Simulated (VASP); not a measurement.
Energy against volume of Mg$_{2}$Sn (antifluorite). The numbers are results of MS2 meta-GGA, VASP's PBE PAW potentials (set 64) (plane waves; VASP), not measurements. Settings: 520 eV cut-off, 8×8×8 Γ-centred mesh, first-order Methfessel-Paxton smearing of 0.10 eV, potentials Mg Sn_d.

```tsv
V (Å³/atom)	E (eV/atom)
24.800	-3.67795
25.567	-3.68213
26.334	-3.67978
27.101	-3.67176
```

Task: Fit these four points and predict the energy of the run at 24.033 Å³/atom.

Result: A cubic in V^(−2/3), the third-order Birch-Murnaghan form, passes through the four points with V0 = 25.66 Å³/atom and B0 = 45 GPa, and gives -3.6662 eV/atom there. The run gave -3.6662 eV/atom, +0.1 meV/atom from the fit; all five points give B0 = 45 GPa.

The compound is Mg2Sn in the antifluorite structure. It was relaxed first.
